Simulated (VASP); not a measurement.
Level of theory: PBE GGA, VASP's PBE PAW potentials (set 64) (plane waves; VASP 6.6.1).

The input files of a VASP run:

**INCAR**
```
# general
SYSTEM =Lu(CoGe)2
PREC   =Accurate
ENCUT  =400
LREAL  =.FALSE.
LASPH  =.TRUE.   # aspherical one-centre terms

# electronic loop
EDIFF  =1E-6   # SCF stop (eV)
NELM   =100
ALGO   =Normal
LMAXMIX=6   # l cut-off of mixed one-centre charges

# smearing
ISMEAR =1   # Methfessel-Paxton
SIGMA  =0.1   # width (eV)

# functional
GGA    =PE   # PBE

# ions
ISIF   =2   # forces and stress, cell fixed

# output
LWAVE  =.FALSE.
LCHARG =.FALSE.
```

File KPOINTS:
```
Automatic mesh
0
Gamma
10 10 10
0 0 0
```

**POSCAR**
```
Lu(CoGe)2
1
   -1.9406900000     1.9406900000     4.9740850000
    1.9406900000    -1.9406900000     4.9740850000
    1.9406900000     1.9406900000    -4.9740850000
Lu Co Ge
1 2 2
Direct
  0.0000000000   0.0000000000   0.0000000000
  0.7500000000   0.2500000000   0.5000000000
  0.2500000000   0.7500000000   0.5000000000
  0.3739400000   0.3739400000   0.0000000000
  0.6260600000   0.6260600000   0.0000000000
```

POTCAR, in this order: Lu_3 Co Ge_d (PBE.64 set). Program: vasp_std.

The run wrote:

**OSZICAR**
```
       N       E                     dE             d eps       ncg     rms          rms(c)
DAV:   1     0.411613885688E+03    0.41161E+03   -0.21914E+04  9636   0.321E+03
DAV:   2     0.283274732350E+02   -0.38329E+03   -0.37517E+03 10042   0.878E+02
DAV:   3    -0.306027409525E+02   -0.58930E+02   -0.57794E+02 10201   0.232E+02
DAV:   4    -0.331974081286E+02   -0.25947E+01   -0.25525E+01 10051   0.591E+01
DAV:   5    -0.332981141279E+02   -0.10071E+00   -0.10033E+00 10848   0.884E+00    0.293E+01
DAV:   6    -0.411411275739E+02   -0.78430E+01   -0.80085E+01 10384   0.911E+01    0.286E+01
DAV:   7    -0.303323863072E+02    0.10809E+02   -0.49996E+01  9808   0.784E+01    0.116E+01
DAV:   8    -0.305787077734E+02   -0.24632E+00   -0.44180E+00 10800   0.121E+01    0.740E+00
DAV:   9    -0.303933878363E+02    0.18532E+00   -0.73874E-01 11207   0.956E+00    0.217E+00
DAV:  10    -0.303974158333E+02   -0.40280E-02   -0.66593E-02  9296   0.233E+00    0.657E-01
DAV:  11    -0.303967611472E+02    0.65469E-03   -0.99780E-03 11502   0.137E+00    0.231E-01
DAV:  12    -0.303965132818E+02    0.24787E-03   -0.71646E-04 10392   0.319E-01    0.108E-01
DAV:  13    -0.303964486474E+02    0.64634E-04   -0.25764E-04 12174   0.172E-01    0.349E-02
DAV:  14    -0.303964488416E+02   -0.19421E-06   -0.31676E-05 10720   0.496E-02    0.103E-02
DAV:  15    -0.303964487215E+02    0.12011E-06   -0.12033E-06  5847   0.176E-02
   1 F= -.30396449E+02 E0= -.30396032E+02  d E =-.125094E-02
```

OUTCAR:
```
------------------------ aborting loop because EDIFF is reached ----------------------------------------
  FORCE on cell =-STRESS in cart. coord.  units (eV):
  Direction    XX          YY          ZZ          XY          YZ          ZX
  --------------------------------------------------------------------------------------
  Total        1.9322672      1.9322672      1.8697469      0.0000000     -0.0000000      0.0000000
  in kB       41.3135235     41.3135235     39.9767866      0.0000000     -0.0000000      0.0000000
  external PRESSURE =      40.8679445 kB  Pullay stress =       0.0000000 kB
  volume of cell :       74.94
      direct lattice vectors                 reciprocal lattice vectors
    -1.940690000  1.940690000  4.974085000     0.000000000  0.257640324  0.100521000
     1.940690000 -1.940690000  4.974085000     0.257640324  0.000000000  0.100521000
     1.940690000  1.940690000 -4.974085000     0.257640324  0.257640324  0.000000000
 POSITION                                       TOTAL-FORCE (eV/Angst)
 -----------------------------------------------------------------------------------
      0.00000      0.00000      0.00000         0.000000      0.000000     -0.000000
      0.00000      1.94069      2.48704         0.000000      0.000000      0.000000
      1.94069      0.00000      2.48704         0.000000      0.000000     -0.000000
      0.00000      0.00000      3.72002        -0.000000     -0.000000      0.218766
      0.00000      0.00000      6.22815         0.000000      0.000000     -0.218766
 -----------------------------------------------------------------------------------
    total drift:                                0.000000      0.000000     -0.000000
  FREE ENERGIE OF THE ION-ELECTRON SYSTEM (eV)
  ---------------------------------------------------
  free  energy   TOTEN  =       -30.3964487215 eV

  energy  without entropy=      -30.3951977864  energy(sigma->0) =      -30.39603174
```
(Selected blocks of OUTCAR.)

The structure comes from a computed database's Co2LuGe2 entry (I4/mmm); how it stands against other phases isn't given here. The cell was not relaxed at this level. The run is not spin-polarised, so no magnetic state was tried. The electron count is odd and the run is not spin-polarised, which forces a metal.
